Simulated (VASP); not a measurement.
# ReTeO (H1 sheet) in VASP: further runs

Runs on ReTeO (H1 sheet). Level: r2SCAN. Tasks: single point.

Program: VASP 6.6.1. These are calculated values, not measurements. Logs are shortened: lines on timing, memory, paths and dates and some standing lists are left out, and cuts for length are marked.

**1. The slab as given**

The cell holds a slab with vacuum, 3 atoms: a = 3.083 Å, b = 3.083 Å, c = 19.131 Å, α = 90.00°, β = 90.00°, γ = 120.00°.

**2. Single point, r2SCAN**

Contents of POSCAR:

```
ReTeO
1.0
    3.0825720349      0.0000000000      0.0000000000
   -1.5412860174      2.6695856912      0.0000000000
    0.0000000000      0.0000000000     19.1314000000
Re O Te
1 1 1
Direct
    0.0000000000      0.0000000000      0.5275601473
    0.3333333333      0.6666666667      0.5818380998
    0.3333333333      0.6666666667      0.4181619002
```

Contents of INCAR.step1:

```
SYSTEM = ReTeO
PREC = Accurate ; ENCUT = 520
ISMEAR = -1 ; SIGMA = 0.02
LREAL = .FALSE. ; LASPH = .TRUE.
NELM = 100 ; LDIPOL = .TRUE.
IDIPOL = 3 ; DIPOL = 0.5 0.5 0.509
NBANDS = 16 ; GGA = PE
ALGO = Normal ; EDIFF = 1E-4
LWAVE = .TRUE. ; LCHARG = .FALSE.
```

Contents of INCAR.step2:

```
SYSTEM = ReTeO
PREC = Accurate ; ENCUT = 520
EDIFF = 1E-6 ; ISMEAR = -1
SIGMA = 0.02 ; LREAL = .FALSE.
LASPH = .TRUE. ; NELM = 100
ALGO = Normal ; ISIF = 2
LWAVE = .FALSE. ; LCHARG = .FALSE.
LDIPOL = .TRUE. ; IDIPOL = 3
DIPOL = 0.5 0.5 0.509 ; METAGGA = R2SCAN
LMIXTAU = .TRUE. ; NBANDS = 16
ISTART = 1
```

Contents of KPOINTS:

```
Automatic mesh
0
G
  15 15 1
  0 0 0
```

Potentials or basis: VASP PAW PBE potentials, release 64 (Re, O, Te).

On the command line:

```console
$ cat potpaw_PBE.64/Re/POTCAR potpaw_PBE.64/O/POTCAR potpaw_PBE.64/Te/POTCAR > POTCAR
$ cp INCAR.step1 INCAR
$ mpirun -np 1 vasp_std > vasp.out
$ cp INCAR.step2 INCAR
$ mpirun -np 1 vasp_std > vasp.out
```

OUTCAR:

```text
SYSTEM = ReTeO
   PREC = Accurate
   ENCUT = 520
   EDIFF = 1E-6
   ISMEAR = -1
   LREAL = .FALSE.
   LASPH = .TRUE.
   NELM = 100
   ISIF = 2
   METAGGA = R2SCAN
   ISTART = 1

 ion  position               nearest neighbor table
   1  0.000  0.000  0.528-   2 2.06   2 2.06   2 2.06   3 2.75   3 2.75   3 2.75
   2  0.333  0.667  0.582-   1 2.06   1 2.06   1 2.06
   3  0.333  0.667  0.418-   1 2.75   1 2.75   1 2.75

  LATTYP: Found a hexagonal cell.
 ALAT       =     3.0825720349
 C/A-ratio  =     6.2063107637

  Lattice vectors:

 A1 = (   3.0825720349,   0.0000000000,   0.0000000000)
 A2 = (  -1.5412860174,   2.6695856912,   0.0000000000)
 A3 = (   0.0000000000,   0.0000000000,  19.1314000000)

Analysis of symmetry for initial positions (statically):
=====================================================================
 Subroutine PRICEL returns:
 Original cell was already a primitive cell.

 Routine SETGRP: Setting up the symmetry group for a
 hexagonal supercell.

 Subroutine GETGRP returns: Found  6 space group operations
 (whereof  6 operations were pure point group operations)
 out of a pool of 24 trial point group operations.

The static configuration has the point symmetry C_3v.

Analysis of symmetry for dynamics (positions and initial velocities):
=====================================================================
 Subroutine PRICEL returns:
 Original cell was already a primitive cell.

 Routine SETGRP: Setting up the symmetry group for a
 hexagonal supercell.

 Subroutine GETGRP returns: Found  6 space group operations
 (whereof  6 operations were pure point group operations)
 out of a pool of 24 trial point group operations.

The dynamic configuration has the point symmetry C_3v.

 Subroutine INISYM returns: Found  6 space group operations
 (whereof  6 operations are pure point group operations),
 and found     1 'primitive' translations

----------------------------------------------------------------------------------------

                                     Primitive cell

  volume of cell :     157.4359

  direct lattice vectors                    reciprocal lattice vectors
     3.082572035  0.000000000  0.000000000     0.324404422  0.187294981  0.000000000
    -1.541286017  2.669585691  0.000000000     0.000000000  0.374589961  0.000000000
     0.000000000  0.000000000 19.131400000     0.000000000  0.000000000  0.052270090

  length of vectors
     3.082572035  3.082572035 19.131400000     0.374589961  0.374589961  0.052270090

  position of ions in fractional coordinates (direct lattice)
     0.000000000  0.000000000  0.527560147
     0.333333333  0.666666667  0.581838100
     0.333333333  0.666666667  0.418161900

  ion indices of the primitive-cell ions
   primitive index   ion index
                 1           1
                 2           2
                 3           3

----------------------------------------------------------------------------------------

 KPOINTS: Automatic mesh

Automatic generation of k-mesh.
 Grid dimensions read from file:
 generate k-points for:   15   15    1

 Generating k-lattice:

  Cartesian coordinates                     Fractional coordinates (reciprocal lattice)
     0.021626961  0.012486332  0.000000000     0.066666667  0.000000000  0.000000000
     0.000000000  0.024972664  0.000000000     0.000000000  0.066666667  0.000000000
     0.000000000  0.000000000  0.052270090     0.000000000  0.000000000  1.000000000

  Length of vectors
     0.024972664  0.024972664  0.052270090

  Shift w.r.t. Gamma in fractional coordinates (k-lattice)
     0.000000000  0.000000000  0.000000000

 Subroutine IBZKPT returns following result:
 ===========================================

 Found     27 irreducible k-points:

 Following reciprocal coordinates:
            Coordinates               Weight
  0.000000  0.000000  0.000000      1.000000
  0.066667 -0.000000  0.000000      6.000000
  0.133333  0.000000  0.000000      6.000000
  0.200000 -0.000000  0.000000      6.000000
  0.266667  0.000000  0.000000      6.000000
  0.333333 -0.000000  0.000000      6.000000
[... 16 lines left out ...]
  0.333333  0.200000  0.000000     12.000000
  0.400000  0.200000  0.000000      6.000000
 [... further k-points ...]
   k-points           NKPTS =     27   k-points in BZ     NKDIM =     27   number of bands    NBANDS=     16
   number of dos      NEDOS =    301   number of ions     NIONS =      3
   total plane-waves  NPLWV =  82944
   dimension x,y,z NGX =    24 NGY =   24 NGZ =  144
   dimension x,y,z NGXF=    48 NGYF=   48 NGZF=  288
   ions per type =               1   1   1
   NGX,Y,Z   is equivalent  to a cutoff of  12.94, 12.94, 12.51 a.u.
   NGXF,Y,Z  is equivalent  to a cutoff of  25.89, 25.89, 25.03 a.u.
 SYSTEM =  ReTeO
   PREC   = accura    normal or accurate (medium, high low for compatibility)
   ISTART =      1    job   : 0-new  1-cont  2-samecut
   ICHARG =      0    charge: 1-file 2-atom 10-const
   ISPIN  =      1    spin polarized calculation?
   LNONCOLLINEAR =      F non collinear calculations
   LSORBIT =      F    spin-orbit coupling
   LASPH  =      T    aspherical Exc in radial PAW
   ENCUT  =  520.0 eV  38.22 Ry    6.18 a.u.   5.73  5.73 35.57*2*pi/ulx,y,z
   NELM   =    100;   NELMIN=  2; NELMDL=  0     # of ELM steps
   EDIFF  = 0.1E-05   stopping-criterion for ELM
   LREAL  =      F    real-space projection
   EDIFFG = 0.1E-04   stopping-criterion for IOM
   NSW    =      0    number of steps for IOM
   IBRION =     -1    ionic relax: 0-MD 1-quasi-New 2-CG
   NFREE  =      0    steps in history (QN), initial steepest desc. (CG)
   ISIF   =      2    stress and relaxation
   ISYM   =      2    0-nonsym 1-usesym 2-fastsym
   POTIM  = 0.5000    time-step for ionic-motion
   TEBEG  =    0.0;   TEEND  =   0.0 temperature during run
   PSTRESS=    0.0 pullay stress
   NELECT =      19.0000    total number of electrons
   NUPDOWN=      -1.0000    fix difference up-down
   EMIN   =  10.00;   EMAX   =-10.00  energy-range for DOS
   EFERMI =   0.00;   METHOD = LEGACY
   ISMEAR =    -1;   SIGMA  =   0.02  broadening in eV -4-tet -1-fermi 0-gaus
   EFERMI_NEDOS =   21; number of points for ismear=-14 and -15
   IALGO  =     38    algorithm
   IMIX   =      4    mixing-type and parameters
     AMIX     =   0.40;   BMIX     =  1.00
     AMIX_MAG =   1.60;   BMIX_MAG =  1.00
  volume/ion in A,a.u.               =      52.48       354.14
  Fermi-wavevector in a.u.,A,eV,Ry     =   0.809018  1.528822  8.905147  0.654510
  Thomas-Fermi vector in A             =   1.917931
   LORBIT       =      0    0 simple, 1 ext, 2 COOP (PROOUT), +10 PAW based schemes
   METAGGA = R2SCAN    functional components
   LHFCALC =     F    Hartree Fock is set to
   AEXX    =    0.0000 exact exchange contribution
   IVDW    =     0    specifies the selected vdW correction
   LEPSILON=     F    determine dielectric tensor
   LRPA    =     F    only Hartree local field effects (RPA)
 non-spin polarized calculation
  energy-cutoff  :      520.00
  volume of cell :      157.44
 maximum number of plane-waves:      4262
 NGX is ok and might be reduce to    24
   NGX = 11   NGY = 11   NGZ = 71

 number of electron      19.0000002 magnetization

 dipolmoment           0.000000      0.000000      0.109065 electrons x Angstroem

 Free energy of the ion-electron system (eV)
  ---------------------------------------------------
  ext. energy  EPLUGINS =         0.00000000
  ---------------------------------------------------
  free energy    TOTEN  =       -84.27400708 eV

  energy without entropy =      -84.26820624  energy(sigma->0) =      -84.27110666

 E-fermi :  -0.7852     XC(G=0):  -4.2019

 val. band max:       -0.8292444718   @ k =   0.3333   0.2000   0.0000
 cond. band min:      -0.7822264414   @ k =   0.2667   0.2667   0.0000
 fundamental gap:      0.0470180304
 Fermi energy:        -0.7852250673

 k-point     1 :       0.0000    0.0000    0.0000
  band No.  band energies     occupation
      1     -22.0040      2.00000
      2     -16.7271      2.00000
      3      -8.7468      2.00000
      4      -7.2405      2.00000
      5      -7.2405      2.00000
      6      -6.2915      2.00000
[... 8 lines left out ...]
     15       3.7698      0.00000
     16       4.1892      0.00000

 k-point     2 :       0.0667   -0.0000    0.0000
  band No.  band energies     occupation
      1     -21.9813      2.00000
      2     -16.6379      2.00000
      3      -8.6805      2.00000
      4      -7.3278      2.00000
      5      -7.2030      2.00000
      6      -6.1827      2.00000
[... 8 lines left out ...]
     15       3.5795      0.00000
     16       4.3184      0.00000

 k-point     3 :       0.1333    0.0000    0.0000
  band No.  band energies     occupation
      1     -21.9192      2.00000
      2     -16.3702      2.00000
      3      -8.5046      2.00000
      4      -7.4881      2.00000
      5      -7.1043      2.00000
      6      -5.9287      2.00000
[... 8 lines left out ...]
     15       3.6099      0.00000
     16       4.6714      0.00000

 k-point     4 :       0.2000   -0.0000    0.0000
  band No.  band energies     occupation
      1     -21.8324      2.00000
      2     -15.9247      2.00000
      3      -8.3263      2.00000
      4      -7.5338      2.00000
      5      -6.9817      2.00000
      6      -5.6211      2.00000
[... 8 lines left out ...]
     15       4.1167      0.00000
     16       5.1955      0.00000

 k-point     5 :       0.2667    0.0000    0.0000
  band No.  band energies     occupation
      1     -21.7402      2.00000
      2     -15.3079      2.00000
      3      -8.3047      2.00000
      4      -7.3208      2.00000
      5      -6.8791      2.00000
      6      -5.4095      2.00000
[... 8 lines left out ...]
     15       4.7681      0.00000
     16       5.8236      0.00000

 k-point     6 :       0.3333   -0.0000    0.0000
  band No.  band energies     occupation
      1     -21.6596      2.00000
      2     -14.5436      2.00000
      3      -8.3872      2.00000
      4      -7.1288      2.00000
      5      -6.8218      2.00000
      6      -6.2104      2.00000
[... 8 lines left out ...]
     15       5.3046      0.00000
     16       5.8979      0.00000
[... 267 lines left out ...]
 k-point    21 :       0.2000    0.2000    0.0000
  band No.  band energies     occupation
      1     -21.6379      2.00000
      2     -14.3694      2.00000
      3      -7.9453      2.00000
      4      -7.4731      2.00000
      5      -6.9715      2.00000
      6      -5.4686      2.00000
[... 8 lines left out ...]
     15       5.5987      0.00000
     16       6.3357      0.00000

 k-point    22 :       0.2667    0.2000    0.0000
  band No.  band energies     occupation
      1     -21.5819      2.00000
      2     -13.5897      2.00000
      3      -8.0237      2.00000
      4      -7.4413      2.00000
      5      -7.1231      2.00000
      6      -6.0255      2.00000
[... 8 lines left out ...]
     15       5.4397      0.00000
     16       6.9580      0.00000

 k-point    23 :       0.3333    0.2000    0.0000
  band No.  band energies     occupation
      1     -21.5457      2.00000
      2     -12.8448      2.00000
      3      -8.3622      2.00000
      4      -7.8977      2.00000
      5      -6.8278      2.00000
      6      -6.3622      2.00000
[... 8 lines left out ...]
     15       6.4045      0.00000
     16       7.7464      0.00000

 k-point    24 :       0.4000    0.2000    0.0000
  band No.  band energies     occupation
      1     -21.5333      2.00000
      2     -12.4892      2.00000
      3      -8.7163      2.00000
      4      -7.9548      2.00000
      5      -6.7679      2.00000
      6      -6.4004      2.00000
[... 8 lines left out ...]
     15       7.1835      0.00000
     16       7.6671      0.00000

 [... further k-points ...]

------------------------ aborting loop because EDIFF is reached ----------------------------------------

 vacuum level on the upper side and lower side of the slab       (xc-potential included)         1.139        -1.159

  FORCE on cell =-STRESS in cart. coord.  units (eV):
  Direction    XX          YY          ZZ          XY          YZ          ZX
  --------------------------------------------------------------------------------------
  -------------------------------------------------------------------------------------
  Total        0.4503198      0.4503198      0.2899835      0.0000000      0.0000000     -0.0000000
  in kB        4.5827668      4.5827668      2.9510739      0.0000000      0.0000000     -0.0000000
  external PRESSURE =       4.0388691 kB  Pullay stress =       0.0000000 kB

 VOLUME and BASIS-vectors are now :
 -----------------------------------------------------------------------------
  energy-cutoff  :      520.00
  volume of cell :      157.44
      direct lattice vectors                 reciprocal lattice vectors
     3.082572035  0.000000000  0.000000000     0.324404422  0.187294981  0.000000000
    -1.541286017  2.669585691  0.000000000     0.000000000  0.374589961  0.000000000
     0.000000000  0.000000000 19.131400000     0.000000000  0.000000000  0.052270090

 POSITION                                       TOTAL-FORCE (eV/Angst)
 -----------------------------------------------------------------------------------
      0.00000      0.00000     10.09296         0.000000     -0.000000     -0.206115
     -0.00000      1.77972     11.13138        -0.000000      0.000000      0.241465
     -0.00000      1.77972      8.00002        -0.000000     -0.000000     -0.035350
 -----------------------------------------------------------------------------------
    total drift:                                0.000001     -0.000001      0.000794

  FREE ENERGIE OF THE ION-ELECTRON SYSTEM (eV)
  ---------------------------------------------------
  free  energy   TOTEN  =       -84.2740070800 eV

  energy  without entropy=      -84.2682062396  energy(sigma->0) =      -84.27110666

 vacuum level on the upper side and lower side of the slab         5.196         2.813
```

Wall time 3.7 min (1 thread of Intel Xeon Platinum 8559C (Emerald Rapids), shared host); peak memory 0.35 GiB.

Results:

| Property | Result |
| --- | --- |
| Free energy | -84.2740 eV |
| Largest force | 0.241 eV/Å |
| Band gap on the k mesh | none (metal or under the smearing width) |

Forces in eV/Å, atoms in the order of the input:
```
Re   0.000  0.000 -0.206
O    0.000  0.000  0.241
Te   0.000  0.000 -0.035
```

Levels at points of the mesh, in eV from the Fermi level:
| k point | band 5 | band 6 | band 7 | band 8 | band 9 | band 10 | band 11 | band 12 | band 13 | band 14 |
| --- | --- | --- | --- | --- | --- | --- | --- | --- | --- | --- |
| (0.00, 0.00, 0.00) | -6.46 | -5.51 | -1.61 | -1.61 | -0.39 | 1.98 | 1.98 | 2.36 | 3.90 | 4.56 |

Caveat: the PAW data sets were made with another functional, which shifts forces and pressure a little; an odd number of electrons without spin polarisation forces a metal; a magnetic or distorted state may lie lower. The run has no spin-orbit coupling, so splittings on Re, Te are missing.

**3. Single point, r2SCAN (plane stretched by 0.95, PAW files)**

Contents of POSCAR:

```
ReTeO
1.0
    2.9284434332      0.0000000000      0.0000000000
   -1.4642217166      2.5361064066      0.0000000000
    0.0000000000      0.0000000000     19.1314000000
Re O Te
1 1 1
Direct
    0.0000000000      0.0000000000      0.5275601473
    0.3333333333      0.6666666667      0.5818380998
    0.3333333333      0.6666666667      0.4181619002
```

Contents of INCAR.step1:

```
SYSTEM = ReTeO
PREC = Accurate
ENCUT = 520
ISMEAR = -1
SIGMA = 0.02
LREAL = .False.
LASPH = .True.
NELM = 100
LDIPOL = .True.
IDIPOL = 3
DIPOL = 0.5 0.5 0.509
NBANDS = 16
GGA = PE
ALGO = Normal
EDIFF = 1E-4
LWAVE = .True.
LCHARG = .False.
```

Contents of INCAR.step2:

```
SYSTEM = ReTeO
PREC = Accurate
ENCUT = 520
EDIFF = 1E-6
ISMEAR = -1
SIGMA = 0.02
LREAL = .False.
LASPH = .True.
NELM = 100
ALGO = Normal
ISIF = 2
LWAVE = .False.
LCHARG = .False.
LDIPOL = .True.
IDIPOL = 3
DIPOL = 0.5 0.5 0.509
METAGGA = R2SCAN
LMIXTAU = .True.
NBANDS = 16
ISTART = 1
```

Contents of KPOINTS:

```
regular mesh
0
Gamma
  18 18 1
  0 0 0
```

Potentials or basis: VASP PAW PBE potentials, release 64 (Re, O, Te).

On the command line:

```console
$ cat potpaw_PBE.64/Re/POTCAR potpaw_PBE.64/O/POTCAR potpaw_PBE.64/Te/POTCAR > POTCAR
$ cp INCAR.step1 INCAR
$ mpirun -np 1 vasp_std > vasp.out
$ cp INCAR.step2 INCAR
$ mpirun -np 1 vasp_std > vasp.out
```

It took 4.3 min on 1 thread of Intel Xeon Platinum 8559C (Emerald Rapids), shared host; peak memory 0.37 GiB.

The run converged. Its results:

| Property | Result |
| --- | --- |
| Free energy | -83.8057 eV |
| Largest force | 2.510 eV/Å |
| Band gap on the k mesh | none (metal or under the smearing width) |

Forces on the atoms (eV/Å):
```
Re   0.000  0.000 -1.284
O    0.000  0.000  2.510
Te   0.000  0.000 -1.227
```

Levels at points of the mesh, in eV from the Fermi level:
```tsv
k point	band 6	band 7	band 8	band 9	band 10	band 11	band 12	band 13
(0.00, 0.00, 0.00)	-6.38	-1.54	-1.54	-0.65	2.29	2.39	2.39	3.97
(0.50, 0.00, 0.00)	-6.25	-4.05	-1.96	-0.85	-0.33	1.94	2.71	4.04
```

Caveat: the PAW data sets were made with another functional, which shifts forces and pressure a little; an odd number of electrons without spin polarisation forces a metal; a magnetic or distorted state may lie lower.
